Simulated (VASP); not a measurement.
# A VASP study of Lu2PN (PBEsol + D4): structure first, properties next

Aim: relax Lu2PN, then compute properties on the relaxed cell. The steps: rough relaxation of the start cell, full relaxation (PBEsol + D4), single point with fields (PBEsol + D4), bands along the symmetry lines (PBEsol + D4), total and projected DOS (PBEsol + D4), electric field gradients (PBEsol + D4) and vibrations at Γ (PBEsol + D4). The cell is invented: it takes the structure of COD entry 9008846, GaP (space group 216 there), with some of its atoms replaced by other elements, volume scaled by an estimate. It may not be a known or stable phase.

Main program and level: VASP 6.6.1; PBEsol with D4, 4f electrons in the core; plane waves and PAW (Lu_3, P, N); invented cell.

### Step 1. Starting point

Before any relaxation, the start is as follows. Symmetry: R3m, No. 160, trigonal system. Conventional cell: a = 3.693 Å, b = 3.693 Å, c = 18.090 Å, α = 90.00°, β = 90.00°, γ = 120.00°. Nearest to Lu lie 3 P at 2.26 Å and 1 N at 2.26 Å. Lu has 3 N at 2.26 Å and 1 P at 2.26 Å nearest. Nearest to P lie 4 Lu at 2.26 Å. Nearest to N lie 4 Lu at 2.26 Å. It derives from GaP. it takes the structure of COD entry 9008846, GaP (space group 216 there), with some of its atoms replaced by other elements, volume scaled by an estimate. Farther neighbours and most contacts between anions are not listed.

As a file:

```xyz
4
Lattice="1.8463 1.0660 6.0301 -1.8463 1.0660 6.0301 0.0000 -2.1320 6.0301" Properties=species:S:1:pos:R:3 pbc="T T T"
Lu    0.0000    0.0000    9.0451
Lu    0.0000    0.0000    0.0000
P     0.0000    0.0000    2.2613
N     0.0000    0.0000   11.3064
```

### Step 2. Rough relaxation of the start cell

The start is only an estimate, so a cheap relaxation brings it near a minimum before any careful run. PBEsol restores the gradient expansion of exchange and is tuned for the cells of solids. A dispersion term adds the long-range attraction that semilocal functionals lack. D4 lets the coefficients depend on atomic charges too.

INCAR

```
SYSTEM = Lu2PN
PREC = Normal
ENCUT = 520
EDIFF = 1E-05
NELM = 60
ISMEAR = 0
SIGMA = 0.05
LREAL = .FALSE.
ALGO = Fast
GGA = PS
IVDW = 13
NBANDS = 20
LORBIT = 11
LWAVE = .FALSE.
LCHARG = .FALSE.
KPAR = 2
IBRION = 2
NSW = 40
ISIF = 3
EDIFFG = -0.04
```

POSCAR

```
Lu2PN
1.0
    1.8463310000      1.0659800000      6.0300930000
   -1.8463310000      1.0659800000      6.0300930000
    0.0000000000     -2.1319600000      6.0300930000
Lu P N
2 1 1
Direct
    0.5000000000      0.5000000000      0.5000000000
    0.0000000000      0.0000000000      0.0000000000
    0.1250000000      0.1250000000      0.1250000000
    0.6250000000      0.6250000000      0.6250000000
```

KPOINTS

```
Automatic mesh
0
Gamma
5 5 5
0 0 0
```

Potentials, in the order of the species: Lu_3, P and N (PBE family, release 64).

The run is started by

```bash
> mpirun -np 2 vasp_std
```

Output:

```text
[banner, memory and clock lines left out]
running    2 mpi-ranks, on    1 nodes
 distrk:  each k-point on    1 cores,    2 groups
 distr:  one band on    1 cores,    1 groups

 POSCAR found type information on POSCAR LuP N
 POSCAR found :  3 types and       4 ions
|                                                                             |
|               ----> ADVICE to this user running VASP <----                  |
|                                                                             |
|     You enforced a specific xc type in the INCAR file but a different       |
|     [... a line on the potential file left out ...]
|     I HOPE YOU KNOW WHAT YOU ARE DOING!                                     |
|                                                                             |

 LDA part: xc-table for (Slater+PW92), standard interpolation
 POSCAR, INCAR and KPOINTS ok, starting setup
 FFT: planning ... GRIDC
 FFT: planning ... GRID_SOFT
 FFT: planning ... GRID
 WAVECAR not read
 entering main loop
       N       E                     dE             d eps       ncg     rms          rms(c)
DAV:   1     0.139743274061E+03    0.13974E+03   -0.13213E+04  1412   0.154E+03
DAV:   2    -0.128142049046E+02   -0.15256E+03   -0.14599E+03  1388   0.758E+02
DAV:   3    -0.292746377026E+02   -0.16460E+02   -0.15501E+02  1404   0.192E+02
DAV:   4    -0.298471903725E+02   -0.57255E+00   -0.56686E+00  1384   0.198E+01
DAV:   5    -0.298569206990E+02   -0.97303E-02   -0.97043E-02  1372   0.329E+00    0.493E+01
RMM:   6    -0.262789594029E+02    0.35780E+01   -0.15537E+01  1002   0.301E+01    0.324E+01
RMM:   7    -0.262340905350E+02    0.44869E-01   -0.27013E+00   923   0.194E+01    0.127E+01
RMM:   8    -0.261725484448E+02    0.61542E-01   -0.79171E-01  1019   0.758E+00    0.139E+00
RMM:   9    -0.261391538611E+02    0.33395E-01   -0.10610E-01   941   0.492E+00    0.628E-01
RMM:  10    -0.261416133112E+02   -0.24595E-02   -0.67602E-02  1008   0.206E+00    0.398E-01
RMM:  11    -0.261420322762E+02   -0.41896E-03   -0.79882E-03   930   0.131E+00    0.205E-01
RMM:  12    -0.261419102582E+02    0.12202E-03   -0.29011E-03   947   0.644E-01    0.683E-02
RMM:  13    -0.261420095190E+02   -0.99261E-04   -0.11851E-03   842   0.290E-01    0.346E-02
RMM:  14    -0.261420360167E+02   -0.26498E-04   -0.27406E-04   810   0.219E-01    0.206E-02
RMM:  15    -0.261420426499E+02   -0.66332E-05   -0.83942E-05   710   0.171E-01
   1 F= -.26825750E+02 E0= -.26825750E+02  d E =-.268258E+02
 curvature:   0.00 expect dE= 0.000E+00 dE for cont linesearch  0.000E+00
 trial: gam= 0.00000 g(F)=  0.385E+01 g(S)=  0.578E+01 ort = 0.000E+00 (trialstep = 0.100E+01)
 search vector abs. value=  0.963E+01
 bond charge predicted
       N       E                     dE             d eps       ncg     rms          rms(c)
DAV:   1    -0.375350981745E+02   -0.11393E+02   -0.73763E+02  1140   0.605E+02    0.382E+01
RMM:   2    -0.291198593648E+02    0.84152E+01   -0.42565E+01   958   0.131E+02    0.205E+01
RMM:   3    -0.261315835962E+02    0.29883E+01   -0.22019E+01   897   0.955E+01    0.457E+00
RMM:   4    -0.274419574201E+02   -0.13104E+01   -0.16639E+01  1041   0.320E+01    0.316E+00
RMM:   5    -0.274161223804E+02    0.25835E-01   -0.18334E+00   997   0.196E+01    0.191E+00
RMM:   6    -0.274661678429E+02   -0.50045E-01   -0.79741E-01  1034   0.903E+00    0.122E+00
RMM:   7    -0.275033071690E+02   -0.37139E-01   -0.40990E-01  1020   0.612E+00    0.117E+00
RMM:   8    -0.274992785836E+02    0.40286E-02   -0.10902E-01   895   0.576E+00    0.327E-01
RMM:   9    -0.275070125334E+02   -0.77339E-02   -0.10484E-01  1044   0.281E+00    0.315E-01
RMM:  10    -0.275079012511E+02   -0.88872E-03   -0.20883E-02  1172   0.111E+00    0.324E-01
RMM:  11    -0.275081463426E+02   -0.24509E-03   -0.51705E-03  1119   0.526E-01    0.303E-01
RMM:  12    -0.275076543313E+02    0.49201E-03   -0.23246E-03  1078   0.507E-01    0.116E-01
RMM:  13    -0.275079652214E+02   -0.31089E-03   -0.50413E-03  1059   0.486E-01    0.124E-01
RMM:  14    -0.275078053027E+02    0.15992E-03   -0.35307E-04   869   0.290E-01    0.761E-02
RMM:  15    -0.275077686917E+02    0.36611E-04   -0.21284E-04   768   0.229E-01    0.608E-02
RMM:  16    -0.275077485501E+02    0.20142E-04   -0.16086E-04   670   0.178E-01    0.339E-02
RMM:  17    -0.275077608005E+02   -0.12250E-04   -0.16803E-04   723   0.203E-01    0.201E-02
RMM:  18    -0.275077653290E+02   -0.45285E-05   -0.64906E-05   699   0.168E-01
   2 F= -.27955760E+02 E0= -.27955760E+02  d E =-.113001E+01
[... from here on, the cycles between the ionic steps are left out ...]
   3 F= -.29154280E+02 E0= -.29154280E+02  d E =-.232853E+01
   4 F= -.29159920E+02 E0= -.29159920E+02  d E =-.233417E+01
   5 F= -.29160019E+02 E0= -.29160019E+02  d E =-.233427E+01
   6 F= -.29346707E+02 E0= -.29346707E+02  d E =-.186689E+00
   7 F= -.29347758E+02 E0= -.29347758E+02  d E =-.187739E+00
   8 F= -.29405666E+02 E0= -.29405666E+02  d E =-.579081E-01
   9 F= -.29409488E+02 E0= -.29409488E+02  d E =-.617299E-01
  10 F= -.29425347E+02 E0= -.29425347E+02  d E =-.158592E-01
  11 F= -.29428676E+02 E0= -.29428676E+02  d E =-.191888E-01
  12 F= -.29428778E+02 E0= -.29428778E+02  d E =-.192902E-01
  13 F= -.29431571E+02 E0= -.29431571E+02  d E =-.279331E-02
  14 F= -.29431747E+02 E0= -.29431747E+02  d E =-.296887E-02
 curvature:  -0.58 expect dE=-0.109E-02 dE for cont linesearch -0.806E-08
 trial: gam= 0.30211 g(F)=  0.104E-02 g(S)=  0.838E-03 ort = 0.110E-04 (trialstep = 0.106E+01)
 search vector abs. value=  0.267E-02
 bond charge predicted
       N       E                     dE             d eps       ncg     rms          rms(c)
DAV:   1    -0.288489509580E+02   -0.35708E-02   -0.38613E-01  1128   0.751E+00    0.351E-01
RMM:   2    -0.288482532207E+02    0.69774E-03   -0.10023E-02  1012   0.980E-01    0.162E-01
RMM:   3    -0.288480387440E+02    0.21448E-03   -0.15133E-03   949   0.510E-01    0.626E-02
RMM:   4    -0.288480131319E+02    0.25612E-04   -0.33087E-04   735   0.341E-01    0.364E-02
RMM:   5    -0.288480236738E+02   -0.10542E-04   -0.18977E-04   664   0.286E-01    0.166E-02
RMM:   6    -0.288480336489E+02   -0.99751E-05   -0.10512E-04   759   0.250E-01    0.122E-02
RMM:   7    -0.288480417518E+02   -0.81029E-05   -0.82828E-05   772   0.160E-01
  15 F= -.29432685E+02 E0= -.29432685E+02  d E =-.938558E-03
 trial-energy change:   -0.000939  1 .order   -0.000966   -0.001993    0.000062
 step:   1.0301(harm=  1.0301)  dis= 0.00363  next Energy=   -29.432713 (dE=-0.967E-03)
 reached required accuracy - stopping structural energy minimisation
```

Wall time 4.6 min (2 MPI ranks of AMD EPYC 7R43, shared host); peak memory 0.39 GiB.

Lines that name or quote the potential files are left out of all logs, and their timing lines are given in words.

From OUTCAR (step 2):

```text
ion  position               nearest neighbor table
   1  0.500  0.500  0.500-   3 2.26   3 2.26   4 2.26   3 2.26   2 3.69   2 3.69   2 3.69   2 3.69
                             2 3.69   2 3.69
   2  0.000  0.000  0.000-   4 2.26   4 2.26   3 2.26   4 2.26   1 3.69   1 3.69   1 3.69   1 3.69
                             1 3.69   1 3.69
   3  0.125  0.125  0.125-   1 2.26   1 2.26   2 2.26   1 2.26
   4  0.625  0.625  0.625-   2 2.26   2 2.26   1 2.26   2 2.26

  LATTYP: Found a trigonal (rhomboedric) cell.
 ALAT       =     6.3958793852
 COS(alpha) =     0.8333333287

 Subroutine GETGRP returns: Found  6 space group operations
 (whereof  6 operations were pure point group operations)

The static configuration has the point symmetry C_3v.

 Found     19 irreducible k-points:

   k-points           NKPTS =     19   k-points in BZ     NKDIM =     19   number of bands    NBANDS=     20

   dimension x,y,z NGX =    36 NGY =   36 NGZ =   36
   dimension x,y,z NGXF=    72 NGYF=   72 NGZF=   72

   ENCUT  =  520.0 eV  38.22 Ry    6.18 a.u.  11.89 11.89 11.89*2*pi/ulx,y,z

   NELECT =      28.0000    total number of electrons

 k-points in reciprocal lattice and weights: Automatic mesh
   0.00000000  0.00000000  0.00000000       0.008
   0.20000000 -0.00000000  0.00000000       0.048
   0.40000000 -0.00000000  0.00000000       0.048
   0.20000000  0.20000000  0.00000000       0.048
   0.40000000  0.20000000  0.00000000       0.096
  -0.40000000  0.20000000 -0.00000000       0.096
  -0.20000000  0.20000000  0.00000000       0.048
   0.40000000  0.40000000  0.00000000       0.048
  -0.40000000  0.40000000  0.00000000       0.048
[...]
0.40000000  0.40000000  0.40000000       0.016
  -0.40000000  0.40000000  0.40000000       0.048

 average (electrostatic) potential at core
       1 -30.9002       2 -31.6192       3 -83.7128       4 -64.5759

 E-fermi :   2.6984

 k-point     1 :       0.0000    0.0000    0.0000
  band No.  band energies     occupation
    ...
     10       0.1150      2.00000
     11       0.1150      2.00000
     12       0.5708      2.00000
     13       2.2491      2.00000
     14       2.2491      2.00000
     15       3.4416      0.00000
     16       6.4139      0.00000
     17       6.7108      0.00000
     18       6.7108      0.00000
     19       7.3051      0.00000
    ...

 k-point     2 :       0.2000   -0.0000    0.0000
  band No.  band energies     occupation
    ...
     10      -0.3007      2.00000
     11       0.3564      2.00000
     12       0.7055      2.00000
     13       1.3175      2.00000
     14       2.3701      2.00000
     15       4.0647      0.00000
     16       5.5875      0.00000
     17       6.0090      0.00000
     18       6.5621      0.00000
     19       7.1003      0.00000
    ...

 k-point     3 :       0.4000   -0.0000    0.0000
  band No.  band energies     occupation
    ...
     10      -0.0873      2.00000
     11       0.5699      2.00000
     12       0.7537      2.00000
     13       1.0618      2.00000
     14       2.4177      2.00000
     15       3.9444      0.00000
     16       4.6631      0.00000
     17       6.1813      0.00000
     18       6.8151      0.00000
     19       7.5489      0.00000
    ...

  DFT-D4 for vdW energy calculation

  Edisp (eV):   -0.58464

  Total       0.02639     0.02639    -0.02295    -0.00000     0.00000     0.00000
  in kB       0.50533     0.50533    -0.43958    -0.00000     0.00000     0.00000
  external pressure =        0.19 kB  Pullay stress =        0.00 kB

  energy-cutoff  :      520.00
  volume of cell :       83.66
      direct lattice vectors                 reciprocal lattice vectors
     1.903564614  1.099023865  6.664754333     0.262665105  0.151649725  0.050014347
    -1.903564614  1.099023865  6.664754333    -0.262665105  0.151649725  0.050014347
     0.000000000 -2.198047730  6.664754333     0.000000000 -0.303299450  0.050014347

 POSITION                                       TOTAL-FORCE (eV/Angst)
 -----------------------------------------------------------------------------------
      0.00000      0.00000     10.31826         0.000000      0.000000      0.012810
      0.00000      0.00000     19.77602        -0.000000      0.000000     -0.018900
      0.00000      0.00000      2.38753         0.000000      0.000000      0.009946
      0.00000      0.00000     12.50528        -0.000000      0.000000     -0.003857
 -----------------------------------------------------------------------------------
    total drift:                               -0.000000      0.000017     -0.010901

  FREE ENERGIE OF THE ION-ELECTRON SYSTEM (eV)
  ---------------------------------------------------
  free  energy   TOTEN  =       -29.4326851541 eV

  energy  without entropy=      -29.4326851541  energy(sigma->0) =      -29.43268515

 reached required accuracy - stopping structural energy minimisation

 total charge
# of ion       s       p       d       tot
------------------------------------------
    1        0.463   6.738   1.309   8.510
    2        0.405   6.626   1.094   8.125
    3        1.038   1.610   0.000   2.648
    4        1.248   2.407   0.000   3.655
--------------------------------------------------
tot          3.154  17.381   2.403  22.938

[... 3 further parts left out ...]
```

CONTCAR:

```
Lu2PN
   1.00000000000000
     1.9035646142531502    1.0990238651295006    6.6647543332982986
    -1.9035646142531502    1.0990238651295006    6.6647543332982986
     0.0000000000000000   -2.1980477302590011    6.6647543332982986
  Lu              P               N
     2     1     1
Direct
     0.5160612763219966    0.5160612763219966    0.5160612763219966
     0.9890845379673991    0.9890845379673991    0.9890845379673991
     0.1194109124653256    0.1194109124653256    0.1194109124653256
     0.6254432732452786    0.6254432732452786    0.6254432732452786
```

The data set Lu_3 holds the 4f electrons frozen in the core, so no f bands or f moments appear. The gap is read on the k-mesh alone, so it is an upper bound where the band edges lie off the mesh. This relaxation is a rough one on cheap settings, only to bring the start near its minimum. The PAW data sets were made with PBE, which is usual practice but a small mismatch for other functionals. After so large a change of volume the plane waves of the start cell no longer fit, so the final stress carries a basis-set error. The run keeps the 6 symmetry operations of its start, so it cannot find a distortion of lower symmetry.

The steps of the relaxation:

| step | energy less that of the first step (eV) | largest force (eV/Å) | pressure (GPa) | volume (Å³) |
| --- | --- | --- | --- | --- |
| 1 | 0.0000 | 6.4178 | 28.43 | 71.21 |
| 2 | -1.1300 | 0.8345 | -14.58 | 108.98 |
| 3 | -2.3285 | 1.6869 | -4.43 | 90.13 |
| 4 | -2.3342 | 1.8403 | -3.55 | 89.19 |
| 5 | -2.3343 | 1.9107 | -3.16 | 88.78 |
| 6 | -2.5210 | 0.5882 | 0.02 | 85.16 |
| 7 | -2.5220 | 0.6719 | 0.20 | 84.90 |
| 8 | -2.5799 | 0.3790 | 0.12 | 84.19 |
| 9 | -2.5837 | 0.5348 | 0.14 | 83.95 |
| 10 | -2.5996 | 0.2718 | -0.25 | 84.03 |
| 11 | -2.6029 | 0.1725 | -0.45 | 84.08 |
| 12 | -2.6030 | 0.1716 | -0.48 | 84.09 |
| 13 | -2.6058 | 0.0992 | 0.45 | 83.26 |
| 14 | -2.6060 | 0.1229 | 0.28 | 83.42 |
| 15 | -2.6069 | 0.0189 | 0.02 | 83.66 |

| conventional cell, symmetrised | before | after | change |
| --- | --- | --- | --- |
| a (Å) | 3.693 | 3.807 | +3.1 % |
| b (Å) | 3.693 | 3.807 | +3.1 % |
| c (Å) | 18.090 | 19.994 | +10.5 % |
| volume (Å³/atom) | 17.80 | 20.91 | +17.5 % |

The atoms that moved most (Å, as changes of fractional coordinates times the final cell):

| atom | dx | dy | dz | length |
| --- | --- | --- | --- | --- |
| Lu1 | 0.000 | 0.000 | 0.321 | 0.321 |
| Lu2 | 0.000 | 0.000 | -0.218 | 0.218 |
| P3 | 0.000 | 0.000 | -0.112 | 0.112 |
| N4 | 0.000 | 0.000 | 0.009 | 0.009 |

Final coordinates:

```cif
data_structure
_symmetry_space_group_name_H-M 'P 1'
_symmetry_Int_Tables_number 1
_cell_length_a 7.0179
_cell_length_b 7.0179
_cell_length_c 7.0179
_cell_angle_alpha 31.477
_cell_angle_beta 31.477
_cell_angle_gamma 31.477
_cell_volume 83.66
loop_
_atom_site_label
_atom_site_type_symbol
_atom_site_fract_x
_atom_site_fract_y
_atom_site_fract_z
_atom_site_occupancy
Lu1 Lu 0.51606 0.51606 0.51606 1
Lu2 Lu 0.98908 0.98908 0.98908 1
P3 P 0.11941 0.11941 0.11941 1
N4 N 0.62544 0.62544 0.62544 1
```

This step gave:

```yaml
electrons: 28
bands: 20
irreducible_k_points: 19
symmetry_operations: 6
free_energy_toten: -29.43 eV
fermi_energy: 2.698 eV
pressure: 0.01904 GPa
metallic: no
valence_top_at_k: 0.4, 0.4, 0
conduction_bottom_at_k: 0, 0, 0
least_direct_gap_at_k: 0.4, 0.4, 0
scf_cycles_over_all_ionic_steps: 131
gap_on_the_k_mesh: 0.9656 eV
least_direct_gap_on_the_k_mesh: 1.022 eV
```

It ends with a largest force of 0.019 eV/Å and a pressure of 0.02 GPa.

[end of part 1 of 4]

[Lines on the potential files, build, host, timing and source positions are cut from VASP's logs without a mark.]

[Logs are printed without paths, hosts, clocks, repeated set-up lines and the standing remarks that a program may print on its own settings, such as how far it seeks lower states.]

[Hosts, paths, dates, database ids (printed as entryN), source tags and the programs' standing remarks are cut or masked in the printed files.]

[A measured line is paired with the nearest computed mode of its activity, which favours agreement.]

[In band tables of VASP the shares of atoms and orbitals are scaled to a sum of 1 inside the atoms' spheres.]
